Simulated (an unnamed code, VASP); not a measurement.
# Cross-check of GaSi3C3N between VASP and the unnamed code, part 3 of 3

Aim: how closely do two programs agree when they are given the same cell, functional and k mesh? The cell is generated by rule, not measured, and may not be a known phase. The cell is taken from a series of runs on this material, whose earlier steps may have relaxed, scaled, displaced or heated it; both programs get it as it stands.

VASP 6.6.1 and the unnamed code.

So far: VASP: relaxation of cell and atoms, PBEsol, pair 1; the unnamed code: relaxation of cell and atoms, PBEsol, pair 1; Comparison; the unnamed code: relaxation of cell and atoms, PBEsol, pair 2; VASP: relaxation of cell and atoms, PBEsol, pair 2; Differences.

### Step 8. VASP: relaxation of cell and atoms, PBEsol, pair 3

Level of this step: PBEsol; plane waves and PAW (C, Ga_d, N, Si); invented cell (VASP).

The relaxed volume is the usual yardstick between codes: in a stiff, nearly cubic crystal its relative difference is about their pressure difference at one cell divided by the bulk modulus.

Input file INCAR:

```
SYSTEM = GaSi3C3N
PREC = Accurate
ENCUT = 600
EDIFF = 1E-07
NELM = 120
ISMEAR = 1
SIGMA = 0.2
LREAL = .FALSE.
ALGO = Normal
GGA = PS
NBANDS = 29
LORBIT = 11
LWAVE = .FALSE.
LCHARG = .FALSE.
ISIF = 3
IBRION = 2
NSW = 80
EDIFFG = -0.005
LASPH = .TRUE.
GGA_COMPAT = .FALSE.
NELMIN = 4
KPAR = 2
```

Input file POSCAR:

```
GaSi3C3N
1.0
    3.1073980000      0.0000000000      0.0000000000
   -1.5536990000      2.6910860000      0.0000000000
    0.0000000000      0.0000000000     10.2440720000
C Ga N Si
3 1 1 3
Direct
    0.6666666047      0.3333332095      0.4374312285
    0.3333332714      0.6666665428      0.6843066898
    0.6666666047      0.3333332095      0.9294932718
    0.3333332714      0.6666665428      0.9859963889
    0.3333332714      0.6666665428      0.2029196007
    0.6666666047      0.3333332095      0.2572338422
    0.3333332714      0.6666665428      0.5028737596
    0.6666666047      0.3333332095      0.7497451209
```

Input file KPOINTS:

```
Automatic mesh
0
Gamma
15 15 4
0 0 0
```

Potentials, in the order of the species: C, Ga_d, N and Si (PBE family, release 64).

On the command line:

```sh
> mpirun -np 2 vasp_std
```

Numbers of over 12 decimals in the logs are rounded to 6 here.

The log of the run:

```text
[... set-up lines as in an earlier step ...]
 entering main loop
       N       E                     dE             d eps       ncg     rms          rms(c)
DAV:   1     0.339891823983E+03    0.33989E+03   -0.20922E+04  6151   0.199E+03
DAV:   2    -0.182066623272E+02   -0.35810E+03   -0.33781E+03  6524   0.514E+02
DAV:   3    -0.652364982342E+02   -0.47030E+02   -0.46138E+02  6585   0.136E+02
DAV:   4    -0.675869464937E+02   -0.23504E+01   -0.23399E+01  8251   0.320E+01
[...]
DAV:  15    -0.592251483989E+02   -0.19622E-06   -0.75324E-06  7663   0.225E-02    0.321E-03
DAV:  16    -0.592251482821E+02    0.11689E-06   -0.18897E-06  7921   0.119E-02    0.173E-03
DAV:  17    -0.592251482355E+02    0.46551E-07   -0.29537E-07  6342   0.559E-03
   1 F= -.59225148E+02 E0= -.59223746E+02  d E =-.592251E+02
[... from here on, the cycles between the ionic steps are left out ...]
   2 F= -.59225180E+02 E0= -.59223761E+02  d E =-.320039E-04
   3 F= -.59225287E+02 E0= -.59223876E+02  d E =-.139197E-03
   4 F= -.59225333E+02 E0= -.59223912E+02  d E =-.455902E-04
   5 F= -.59225335E+02 E0= -.59223912E+02  d E =-.470964E-04
   6 F= -.59225344E+02 E0= -.59223921E+02  d E =-.936230E-05
   7 F= -.59225344E+02 E0= -.59223921E+02  d E =-.935091E-05
   8 F= -.59225344E+02 E0= -.59223922E+02  d E =-.430420E-06
 trial-energy change:   -0.000000  1 .order   -0.000001   -0.000003    0.000002
 step:   0.5748(harm=  0.5748)  dis= 0.00014  next Energy=   -59.225345 (dE=-0.904E-06)
 reached required accuracy - stopping structural energy minimisation
```

Parts of OUTCAR (step 8):

```text
  Total       -0.0024798     -0.0024798     -0.0044791     -0.0000000      0.0000000      0.0000000
  in kB       -0.0463665     -0.0463665     -0.0837485     -0.0000000      0.0000000      0.0000000
  external PRESSURE =      -0.0588271 kB  Pullay stress =       0.0000000 kB

 POSITION                                       TOTAL-FORCE (eV/Angst)
 -----------------------------------------------------------------------------------
      1.55373      0.89705      4.48256        -0.000000      0.000000     -0.001028
     -0.00000      1.79410      7.01278        -0.000000      0.000000      0.000423
      1.55373      0.89705      9.52672         0.000000      0.000000     -0.000403
     -0.00000      1.79410     10.09956        -0.000000     -0.000000     -0.000477
     -0.00000      1.79410      2.07862         0.000000     -0.000000     -0.001816
      1.55373      0.89705      2.63468        -0.000000      0.000000      0.004388
     -0.00000      1.79410      5.15291        -0.000000      0.000000     -0.002128
      1.55373      0.89705      7.68322        -0.000000      0.000000      0.001040
 -----------------------------------------------------------------------------------
    total drift:                                0.000000      0.000599     -0.000448

  FREE ENERGIE OF THE ION-ELECTRON SYSTEM (eV)
  ---------------------------------------------------
  free  energy   TOTEN  =       -59.2253443098 eV

  energy  without entropy=      -59.2210760986  energy(sigma->0) =      -59.22392157

[... 2 parts as in an earlier step ...]

[... 2 further parts left out ...]
[key lines of the parts left out:]
E-fermi :   9.0657
```

### Step 9. The unnamed code: relaxation of cell and atoms, PBEsol, pair 3

The same cell, functional, mesh and smearing now go to the unnamed code, which takes its cutoff from its data sets.

The cell is taken from a series of runs on this material, whose earlier steps may have relaxed, scaled, displaced or heated it; both programs get it as it stands.

Input file input.yaml:

```yaml
crystal:
  lattice:
    - [3.1073980065, 0.0, 0.0]
    - [-1.5536990033, 2.6910856133, 0.0]
    - [0.0, 0.0, 10.2440722171]
  atoms:
    - { symbol: C, position: [0.6666666667, 0.3333333333, 0.4374311932] }
    - { symbol: C, position: [0.3333333333, 0.6666666667, 0.6843067104] }
    - { symbol: C, position: [0.6666666667, 0.3333333333, 0.9294932399] }
    - { symbol: Ga, position: [0.3333333333, 0.6666666667, -0.0140035624] }
    - { symbol: "N", position: [0.3333333333, 0.6666666667, 0.2029196365] }
    - { symbol: Si, position: [0.6666666667, 0.3333333333, 0.257233866] }
    - { symbol: Si, position: [0.3333333333, 0.6666666667, 0.5028737796] }
    - { symbol: Si, position: [0.6666666667, 0.3333333333, 0.7497451368] }
kpoints:
  mp_grid: { grid: [15, 15, 4] }
hamiltonian:
  xc: pbesol
scf:
  occupations: { method: methfessel_paxton, width: 0.2 }
output:
  forces: true
  stress: true
  eigenvalues: true
relax:
  adjacent_minimum: "off"
  f_tol: 0.001
  max_steps: 60
  cell: { stress_tol: 0.01 }
```

On the command line:

```sh
> dft run input.yaml --threads 8 --pin off --max-ram 14336MiB --backend cpu --events-out ev --progress --plain --runs-dir out
```

The log of the run:

```text
[...]
Crystal: 8 atoms, lattice volume = 85.664 Å³
Basis set: ecut = 420 eV, 1655 PW (Γ), exchange–correlation on 48×48×144 points (8 copies of the dense FFT grid, shifted against one another)
Bands: 29, of which v1, the nominal top of the filled ones, is band 21 counted from 1 (20 counted from 0)
Symmetry: 6 space group operations
[...]
k-points: 100 of 900 (time reversal used)
[...]
atoms:
    - { symbol: C, position: [0.666667, 0.333333, 0.437435] }
    - { symbol: C, position: [0.333333, 0.666667, 0.684305] }
    - { symbol: C, position: [0.666667, 0.333333, 0.929491] }
    - { symbol: Ga, position: [0.333333, 0.666667, -0.014035] }
    - { symbol: N, position: [0.333333, 0.666667, 0.202935] }
    - { symbol: Si, position: [0.666667, 0.333333, 0.257245] }
    - { symbol: Si, position: [0.333333, 0.666667, 0.502880] }
    - { symbol: Si, position: [0.666667, 0.333333, 0.749743] }
[key lines of the parts left out:]
SCF converged after 8 iterations
Free energy (F): -6727.300527 eV
Fermi energy:    11.226891 eV
P = ⅓ Tr σ = -0.0000 GPa (-0.000 kbar)
```

Run time: 14 s. Hardware: 8 threads of Intel Xeon Platinum 8488C (Sapphire Rapids), shared host; peak memory 0.69 GiB.

### Step 10. Differences

The two programs side by side:

| quantity | unnamed code | VASP | difference |
| --- | --- | --- | --- |
| volume (Å³) | 85.66 | 85.69 | -0.03 % |
| edge a after relaxation, in the typed setting (Å) | 3.107 | 3.107 | -0.01 % |
| edge c after relaxation, in the typed setting (Å) | 10.245 | 10.246 | -0.02 % |

### Step 11. Results

```json
{
  "difference in edge c after relaxation, in the typed setting (relaxation of cell and atoms, PBEsol, pair 1)": "-0.062 %",
  "difference in volume (relaxation of cell and atoms, PBEsol, pair 2)": "-0.022 %",
  "difference in volume (relaxation of cell and atoms, PBEsol, pair 3)": "-0.032 %"
}
```

The difference in edge c after relaxation, in the typed setting is -0.062 % (relaxation of cell and atoms, PBEsol, pair 1), within the 1.2 % picked in this series as the mark of a large difference, as far as the stopping tolerances let one tell. Such differences can come from data sets, numerical settings and the points named under the comparisons, not from the functional's error against experiment.

[Lines on the potential files, build, host, timing and source positions are cut from VASP's logs without a mark.]

[Logs are printed without paths, hosts, clocks, repeated set-up lines and the standing remarks that a program may print on its own settings, such as how far it seeks lower states.]

[Hosts, paths, dates, database ids (printed as entryN), source tags and the programs' standing remarks are cut or masked in the printed files.]

[VASP runs that did not converge can be left out without a line of their own.]
